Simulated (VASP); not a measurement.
# NiRh2 in VASP: single point with PBEsol

Aim: the single point of NiRh2 with PBEsol.

Everything below comes from runs of VASP 6.6.1. Logs are shortened: lines on timing, memory, paths and dates and some standing lists are left out, and cuts for length are marked.

### 1 The cell of the first run

The cell holds a slab with vacuum, 3 atoms: a = 2.711 Å, b = 2.711 Å, c = 17.649 Å, α = 90.00°, β = 90.00°, γ = 90.00°.

### 2 Single point, PBEsol, collinear spin, ferromagnetic start

INCAR

```
PREC = Accurate
ENCUT = 520
EDIFF = 1E-7
ISMEAR = -1
SIGMA = 0.15
LREAL = F
LASPH = T
NELM = 150
ALGO = Normal
ISIF = 2
LWAVE = F
LCHARG = T
ISPIN = 2
MAGMOM = 0 0 0.6
LORBIT = 11
LMAXMIX = 4
GGA = PS
LELF = T
LVHAR = T
NBANDS = 31
```

KPOINTS

```
regular mesh
0
Gamma
  12 12 1
```

POSCAR

```
NiRh2
1.0
    2.7108046500      0.0000000000      0.0000000000
    0.0000000000      2.7108046500      0.0000000000
    0.0000000000      0.0000000000     17.6485070000
Rh Ni
2 1
Direct
    0.0000000000      0.0000000000      0.3966340000
    0.5000000000      0.5000000000      0.5041700000
    0.0000000000      0.0000000000      0.6033660000
```

Potentials or basis: VASP PAW PBE potentials, release 64 (Rh_pv, Ni).

Launch:

```sh
$ cat potpaw_PBE.64/Rh_pv/POTCAR potpaw_PBE.64/Ni/POTCAR > POTCAR
$ mpirun -np 1 vasp_std > vasp.out
```

OUTCAR:

```text
PREC = Accurate
   ENCUT = 520
   EDIFF = 1E-7
   ISMEAR = -1
   LREAL = F
   LASPH = T
   NELM = 150
   ISIF = 2
   ISPIN = 2
   LORBIT = 11
   GGA = PS

 ion  position               nearest neighbor table
   1  0.000  0.000  0.397-   2 2.70   2 2.70   2 2.70   2 2.70
   2  0.500  0.500  0.504-   3 2.60   3 2.60   3 2.60   3 2.60   1 2.70   1 2.70   1 2.70   1 2.70

   3  0.000  0.000  0.603-   2 2.60   2 2.60   2 2.60   2 2.60

  LATTYP: Found a simple tetragonal cell.
 ALAT       =     2.7108046500
 C/A-ratio  =     6.5104311371

  Lattice vectors:

 A1 = (   2.7108046500,   0.0000000000,   0.0000000000)
 A2 = (   0.0000000000,   2.7108046500,   0.0000000000)
 A3 = (   0.0000000000,   0.0000000000,  17.6485070000)

Analysis of symmetry for initial positions (statically):
=====================================================================
 Subroutine PRICEL returns:
 Original cell was already a primitive cell.

 Routine SETGRP: Setting up the symmetry group for a
 simple tetragonal supercell.

 Subroutine GETGRP returns: Found  8 space group operations
 (whereof  8 operations were pure point group operations)
 out of a pool of 16 trial point group operations.

The static configuration has the point symmetry C_4v.

Analysis of symmetry for dynamics (positions and initial velocities):
=====================================================================
 Subroutine PRICEL returns:
 Original cell was already a primitive cell.

 Routine SETGRP: Setting up the symmetry group for a
 simple tetragonal supercell.

 Subroutine GETGRP returns: Found  8 space group operations
 (whereof  8 operations were pure point group operations)
 out of a pool of 16 trial point group operations.

The dynamic configuration has the point symmetry C_4v.

Analysis of structural, dynamic, and magnetic symmetry:
=====================================================================
 Subroutine PRICEL returns:
 Original cell was already a primitive cell.

 Routine SETGRP: Setting up the symmetry group for a
 simple tetragonal supercell.

 Subroutine GETGRP returns: Found  8 space group operations
 (whereof  8 operations were pure point group operations)
 out of a pool of 16 trial point group operations.

The overall configuration has the point symmetry C_4v.

 Subroutine INISYM returns: Found  8 space group operations
 (whereof  8 operations are pure point group operations),
 and found     1 'primitive' translations

----------------------------------------------------------------------------------------

                                     Primitive cell

  volume of cell :     129.6894

  direct lattice vectors                    reciprocal lattice vectors
     2.710804650  0.000000000  0.000000000     0.368894158  0.000000000  0.000000000
     0.000000000  2.710804650  0.000000000     0.000000000  0.368894158  0.000000000
     0.000000000  0.000000000 17.648507000     0.000000000  0.000000000  0.056662017

  length of vectors
     2.710804650  2.710804650 17.648507000     0.368894158  0.368894158  0.056662017

  position of ions in fractional coordinates (direct lattice)
     0.000000000  0.000000000  0.396634000
     0.500000000  0.500000000  0.504170000
     0.000000000  0.000000000  0.603366000

  ion indices of the primitive-cell ions
   primitive index   ion index
                 1           1
                 2           2
                 3           3

----------------------------------------------------------------------------------------

 KPOINTS: regular mesh

Automatic generation of k-mesh.
 Grid dimensions read from file:
 generate k-points for:   12   12    1

 Generating k-lattice:

  Cartesian coordinates                     Fractional coordinates (reciprocal lattice)
     0.030741180  0.000000000  0.000000000     0.083333333  0.000000000  0.000000000
     0.000000000  0.030741180  0.000000000     0.000000000  0.083333333  0.000000000
     0.000000000  0.000000000  0.056662017     0.000000000  0.000000000  1.000000000

  Length of vectors
     0.030741180  0.030741180  0.056662017

  Shift w.r.t. Gamma in fractional coordinates (k-lattice)
     0.000000000  0.000000000  0.000000000

 Subroutine IBZKPT returns following result:
 ===========================================

 Found     28 irreducible k-points:

 Following reciprocal coordinates:
            Coordinates               Weight
  0.000000  0.000000  0.000000      1.000000
  0.083333  0.000000  0.000000      4.000000
  0.166667  0.000000  0.000000      4.000000
  0.250000  0.000000  0.000000      4.000000
  0.333333  0.000000  0.000000      4.000000
  0.416667  0.000000  0.000000      4.000000
[... 16 lines left out ...]
  0.333333  0.333333  0.000000      4.000000
  0.416667  0.333333  0.000000      8.000000
 [... further k-points ...]
   k-points           NKPTS =     28   k-points in BZ     NKDIM =     28   number of bands    NBANDS=     31
   number of dos      NEDOS =    301   number of ions     NIONS =      3
   total plane-waves  NPLWV =  56000
   dimension x,y,z NGX =    20 NGY =   20 NGZ =  140
   dimension x,y,z NGXF=    40 NGYF=   40 NGZF=  280
   ions per type =               2   1
   NGX,Y,Z   is equivalent  to a cutoff of  12.27, 12.27, 13.19 a.u.
   NGXF,Y,Z  is equivalent  to a cutoff of  24.53, 24.53, 26.38 a.u.
 SYSTEM =  unknown system
   PREC   = accura    normal or accurate (medium, high low for compatibility)
   ISTART =      0    job   : 0-new  1-cont  2-samecut
   ICHARG =      2    charge: 1-file 2-atom 10-const
   ISPIN  =      2    spin polarized calculation?
   LNONCOLLINEAR =      F non collinear calculations
   LSORBIT =      F    spin-orbit coupling
   LASPH  =      T    aspherical Exc in radial PAW
   ENCUT  =  520.0 eV  38.22 Ry    6.18 a.u.   5.04  5.04 32.81*2*pi/ulx,y,z
   NELM   =    150;   NELMIN=  2; NELMDL= -5     # of ELM steps
   EDIFF  = 0.1E-06   stopping-criterion for ELM
   LREAL  =      F    real-space projection
   EDIFFG = 0.1E-05   stopping-criterion for IOM
   NSW    =      0    number of steps for IOM
   IBRION =     -1    ionic relax: 0-MD 1-quasi-New 2-CG
   NFREE  =      0    steps in history (QN), initial steepest desc. (CG)
   ISIF   =      2    stress and relaxation
   ISYM   =      2    0-nonsym 1-usesym 2-fastsym
   POTIM  = 0.5000    time-step for ionic-motion
   TEBEG  =    0.0;   TEEND  =   0.0 temperature during run
   PSTRESS=    0.0 pullay stress
   NELECT =      40.0000    total number of electrons
   NUPDOWN=      -1.0000    fix difference up-down
   EMIN   =  10.00;   EMAX   =-10.00  energy-range for DOS
   EFERMI =   0.00;   METHOD = LEGACY
   ISMEAR =    -1;   SIGMA  =   0.15  broadening in eV -4-tet -1-fermi 0-gaus
   EFERMI_NEDOS =   21; number of points for ismear=-14 and -15
   IALGO  =     38    algorithm
   IMIX   =      4    mixing-type and parameters
     AMIX     =   0.40;   BMIX     =  1.00
     AMIX_MAG =   1.60;   BMIX_MAG =  1.00
  volume/ion in A,a.u.               =      43.23       291.73
  Fermi-wavevector in a.u.,A,eV,Ry     =   1.106097  2.090221 16.646066  1.223451
  Thomas-Fermi vector in A             =   2.242594
   LORBIT       =     11    0 simple, 1 ext, 2 COOP (PROOUT), +10 PAW based schemes
   GGA     = PS    functional components
   LHFCALC =     F    Hartree Fock is set to
   AEXX    =    0.0000 exact exchange contribution
   IVDW    =     0    specifies the selected vdW correction
   LEPSILON=     F    determine dielectric tensor
   LRPA    =     F    only Hartree local field effects (RPA)
 spin polarized calculation
  energy-cutoff  :      520.00
  volume of cell :      129.69
 maximum number of plane-waves:      3536
   NGX = 11   NGY = 11   NGZ = 65

 number of electron      40.0000022 magnetization       0.8342503

 Free energy of the ion-electron system (eV)
  ---------------------------------------------------
  ext. energy  EPLUGINS =         0.00000000
  ---------------------------------------------------
  free energy    TOTEN  =       -19.93536581 eV

  energy without entropy =      -19.48371472  energy(sigma->0) =      -19.70954027

 E-fermi :  -0.1611     XC(G=0):  -5.3186

 val. band max:       -0.1665256062   @ k =   0.5000   0.1667   0.0000
 cond. band min:      -0.1569392455   @ k =   0.4167   0.0833   0.0000
 fundamental gap:      0.0095863607
 Fermi energy:        -0.1611288620

 spin component 1

 k-point     1 :       0.0000    0.0000    0.0000
  band No.  band energies     occupation
      1     -46.8153      1.00000
      2     -46.6056      1.00000
      3     -46.6056      1.00000
      4     -46.0898      1.00000
      5     -46.0607      1.00000
      6     -46.0607      1.00000
[... 23 lines left out ...]
     30       9.9986      0.00000
     31      13.0415      0.00000
[... 751 lines left out ...]
      1     -46.9210      1.00000
      2     -46.8509      1.00000
      3     -46.7284      1.00000
      4     -46.3462      1.00000
      5     -46.2900      1.00000
      6     -46.0621      1.00000
[... 23 lines left out ...]
     30      10.6837      0.00000
     31      11.5528      0.00000

 [... further k-points ...]

 spin component 2

 k-point     1 :       0.0000    0.0000    0.0000
  band No.  band energies     occupation
      1     -46.6354      1.00000
      2     -46.4106      1.00000
      3     -46.4106      1.00000
      4     -46.0531      1.00000
      5     -46.0531      1.00000
      6     -46.0449      1.00000
[... 23 lines left out ...]
     30      10.0082      0.00000
     31      13.0338      0.00000
[... 751 lines left out ...]
      1     -46.7303      1.00000
      2     -46.6654      1.00000
      3     -46.5460      1.00000
      4     -46.3237      1.00000
      5     -46.2797      1.00000
      6     -46.0263      1.00000
[... 23 lines left out ...]
     30      10.7460      0.00000
     31      11.5672      0.00000

 [... further k-points ...]

------------------------ aborting loop because EDIFF is reached ----------------------------------------

  FORCE on cell =-STRESS in cart. coord.  units (eV):
  Direction    XX          YY          ZZ          XY          YZ          ZX
  --------------------------------------------------------------------------------------
  -------------------------------------------------------------------------------------
  Total       -5.5255599     -5.5255599     -3.6001529      0.0000000     -0.0000000      0.0000000
  in kB      -68.2625422    -68.2625422    -44.4761424      0.0000000     -0.0000000      0.0000000
  external PRESSURE =     -60.3337423 kB  Pullay stress =       0.0000000 kB

 VOLUME and BASIS-vectors are now :
 -----------------------------------------------------------------------------
  energy-cutoff  :      520.00
  volume of cell :      129.69
      direct lattice vectors                 reciprocal lattice vectors
     2.710804650  0.000000000  0.000000000     0.368894158  0.000000000  0.000000000
     0.000000000  2.710804650  0.000000000     0.000000000  0.368894158  0.000000000
     0.000000000  0.000000000 17.648507000     0.000000000  0.000000000  0.056662017

 POSITION                                       TOTAL-FORCE (eV/Angst)
 -----------------------------------------------------------------------------------
      0.00000      0.00000      7.00000        -0.000000     -0.000000      0.991425
      1.35540      1.35540      8.89785         0.000000     -0.000000     -0.019536
      0.00000      0.00000     10.64851         0.000000      0.000000     -0.971889
 -----------------------------------------------------------------------------------
    total drift:                               -0.000000      0.000000      0.000270

  FREE ENERGIE OF THE ION-ELECTRON SYSTEM (eV)
  ---------------------------------------------------
  free  energy   TOTEN  =       -19.9353658117 eV

  energy  without entropy=      -19.4837147223  energy(sigma->0) =      -19.70954027

 total charge

# of ion       s       p       d       tot
------------------------------------------
    1        0.364   6.178   7.090  13.632
    2        0.391   6.281   7.038  13.710
    3        0.434   0.290   8.302   9.026
--------------------------------------------------
tot          1.190  12.749  22.430  36.368

 magnetization (x)

# of ion       s       p       d       tot
------------------------------------------
    1       -0.000   0.001   0.015   0.016
    2       -0.001  -0.002   0.246   0.242
    3        0.001  -0.003   0.569   0.568
--------------------------------------------------
tot         -0.000  -0.003   0.830   0.827
```

Run time: 4.6 min. Hardware: 1 thread of Intel Xeon Platinum 8559C (Emerald Rapids), shared host; peak memory 0.38 GiB.

Results:

```yaml
Free_energy: -19.9354 eV
Largest_force: 0.991 eV/Å
Net_moment: 0.83 μB per cell
Site_moments: Rh +0.02, +0.24; Ni +0.57 μB
Valence_electrons_inside_the_program's_atomic_spheres: Rh 13.63, 13.71; Ni 9.03
```

Forces in eV/Å, atoms in the order of the input:
```
Rh   0.000  0.000  0.991
Rh   0.000  0.000 -0.020
Ni   0.000  0.000 -0.972
```

Caveat: there is no dipole correction, which matters where the two faces differ; the PAW data sets were made with another functional, which shifts forces and pressure a little.
